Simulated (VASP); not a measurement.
All values below come from PBE GGA, VASP's PBE PAW potentials (set 64) (plane waves; VASP 6.6.1).

VASP ran on this input.

**INCAR**
```
# general
SYSTEM   =  FeS
PREC     =  Accurate
ENCUT    =  300
LREAL    =  .False.
LASPH    =  .True.

# electronic loop
EDIFF    =  1E-6
NELM     =  100
ALGO     =  Normal
LMAXMIX  =  4

# smearing
ISMEAR   =  0
SIGMA    =  0.136

# functional
GGA      =  PE

# spin
ISPIN    =  2
MAGMOM   =  2*4.0 2*0.0

# ions
ISIF     =  2

# output
LWAVE    =  .False.
LCHARG   =  .False.
LORBIT   =  11
```

File POSCAR:
```
FeS
1
    3.4450000000     0.0000000000     0.0000000000
   -1.7225000000     2.9834580000     0.0000000000
    0.0000000000     0.0000000000     5.7630000000
Fe S
2 2
Direct
  0.0000000000   0.0000000000   0.0000000000
  0.0000000000   0.0000000000   0.5000000000
  0.3333330000   0.6666670000   0.2500000000
  0.6666670000   0.3333330000   0.7500000000
```

**KPOINTS**
```
Automatic mesh
0
Gamma
4 4 2
0 0 0
```

POTCAR, in this order: Fe S (PBE.64 set). Program: vasp_std.

The run wrote:

**OSZICAR**
```
       N       E                     dE             d eps       ncg     rms          rms(c)
DAV:   1     0.151744280221E+03    0.15174E+03   -0.89340E+03   720   0.885E+02
DAV:   2    -0.147769942638E+02   -0.16652E+03   -0.15591E+03   716   0.245E+02
DAV:   3    -0.280106577328E+02   -0.13234E+02   -0.12846E+02   886   0.765E+01
DAV:   4    -0.284812292209E+02   -0.47057E+00   -0.46892E+00   878   0.160E+01
DAV:   5    -0.285008756891E+02   -0.19646E-01   -0.19635E-01   954   0.288E+00    0.215E+01
DAV:   6    -0.276890462370E+02    0.81183E+00   -0.30814E+01   922   0.823E+01    0.256E+01
DAV:   7    -0.254220168103E+02    0.22670E+01   -0.11435E+01   872   0.583E+01    0.941E+00
DAV:   8    -0.254906853280E+02   -0.68669E-01   -0.10183E+00   866   0.721E+00    0.490E+00
DAV:   9    -0.254544097220E+02    0.36276E-01   -0.92966E-02  1000   0.423E+00    0.109E+00
DAV:  10    -0.254616788396E+02   -0.72691E-02   -0.26859E-02   880   0.120E+00    0.450E-01
DAV:  11    -0.254620803662E+02   -0.40153E-03   -0.21890E-03   914   0.397E-01    0.257E-01
DAV:  12    -0.254620307827E+02    0.49584E-04   -0.34949E-04   954   0.212E-01    0.123E-01
DAV:  13    -0.254620544772E+02   -0.23695E-04   -0.18998E-04   868   0.116E-01    0.454E-02
DAV:  14    -0.254620593038E+02   -0.48266E-05   -0.22599E-05   954   0.477E-02    0.135E-02
DAV:  15    -0.254620586204E+02    0.68335E-06   -0.27653E-06   574   0.200E-02
   1 F= -.25462059E+02 E0= -.25437845E+02  d E =-.484273E-01  mag=     6.2779
```

OUTCAR:
```
------------------------ aborting loop because EDIFF is reached ----------------------------------------
  FORCE on cell =-STRESS in cart. coord.  units (eV):
  Direction    XX          YY          ZZ          XY          YZ          ZX
  --------------------------------------------------------------------------------------
  Total       -1.0915944     -1.0915948     -1.2228841      0.0000000      0.0000000      0.0000000
  in kB      -29.5266465    -29.5266561    -33.0779140      0.0000000      0.0000000      0.0000000
  external PRESSURE =     -30.7104055 kB  Pullay stress =       0.0000000 kB
  volume of cell :       59.23
      direct lattice vectors                 reciprocal lattice vectors
     3.445000000  0.000000000  0.000000000     0.290275762  0.167590762  0.000000000
    -1.722500000  2.983458000  0.000000000     0.000000000  0.335181524  0.000000000
     0.000000000  0.000000000  5.763000000     0.000000000  0.000000000  0.173520736
 POSITION                                       TOTAL-FORCE (eV/Angst)
 -----------------------------------------------------------------------------------
      0.00000      0.00000      0.00000        -0.000000      0.000000     -0.000000
      0.00000      0.00000      2.88150         0.000000      0.000000     -0.000000
     -0.00000      1.98897      1.44075         0.000000     -0.000000      0.000000
      1.72250      0.99449      4.32225        -0.000000      0.000000     -0.000000
 -----------------------------------------------------------------------------------
    total drift:                                0.000000      0.000000      0.000000
  FREE ENERGIE OF THE ION-ELECTRON SYSTEM (eV)
  ---------------------------------------------------
  free  energy   TOTEN  =       -25.4620586204 eV

  energy  without entropy=      -25.4136312862  energy(sigma->0) =      -25.43784495

 total charge

# of ion       s       p       d       tot
------------------------------------------
    1        0.317   0.387   6.185   6.890
    2        0.317   0.387   6.185   6.890
    3        1.334   2.366   0.000   3.700
    4        1.334   2.366   0.000   3.700
--------------------------------------------------
tot          3.302   5.508  12.370  21.180

 magnetization (x)

# of ion       s       p       d       tot
------------------------------------------
    1        0.028   0.034   2.847   2.910
    2        0.028   0.034   2.847   2.910
    3        0.035   0.106   0.000   0.141
    4        0.035   0.106   0.000   0.141
--------------------------------------------------
tot          0.126   0.281   5.694   6.102
```
(Selected blocks of OUTCAR.)

**OUTCAR**
```
 val. band max:        6.5958047009   @ k =   0.0000   0.0000   0.5000

 cond. band min:       6.6448904792   @ k =   0.2500   0.2500   0.0000


 Fermi energy:         6.6024267541

 spin component 1

 k-point     1 :       0.0000    0.0000    0.0000
  band No.  band energies     occupation
      1      -8.7450      1.00000
      2      -7.0266      1.00000
      3      -1.0633      1.00000
      4       1.6070      1.00000
      5       1.6070      1.00000
      6       2.6717      1.00000
      7       3.4214      1.00000
      8       3.4214      1.00000
      9       3.5670      1.00000
     10       3.5670      1.00000
     11       4.3116      1.00000
     12       4.3116      1.00000
     13       4.9041      1.00000
     14       5.0094      1.00000
     15       5.0776      1.00000
     16       5.0776      1.00000
     17       7.6108      0.00000
     18       7.6108      0.00000
     19      10.1332      0.00000
     20      10.4652      0.00000
     21      13.5598      0.00000
     22      13.5598      0.00000

 k-point     2 :       0.2500    0.0000    0.0000
  band No.  band energies     occupation
      1      -8.0684      1.00000
      2      -6.8123      1.00000
      3      -0.1819      1.00000
      4       1.0912      1.00000
      5       1.4460      1.00000
      6       1.6492      1.00000
      7       2.3038      1.00000
      8       2.8902      1.00000
      9       3.0920      1.00000
     10       3.6736      1.00000
     11       4.0986      1.00000
     12       4.3073      1.00000
     13       4.4407      1.00000
     14       4.8966      1.00000
     15       4.9054      1.00000
     16       5.7930      1.00000
     17       6.3723      0.99164
     18       7.4397      0.00000
     19      11.5470      0.00000
     20      12.0538      0.00000
     21      12.2361      0.00000
     22      14.2329      0.00000

 k-point     3 :       0.5000    0.0000    0.0000
...
```

At this cut-off the stress carries a Pulay error, which pulls relaxed volumes low.  The moments were started parallel, and other spin orders were not tried in this run.

The structure comes from a measured FeS entry (P6_3/mmc) of the Crystallography Open Database, whose conditions weren't checked. The cell was not relaxed at this level. The k-mesh is coarse (spacing up to 0.55 per Å, 2π included), so the numbers may not be converged in it. The run is one of a series of settings (KPOINTS 4×4×2 Γ-centred mesh against the base run), some of them coarse on purpose.
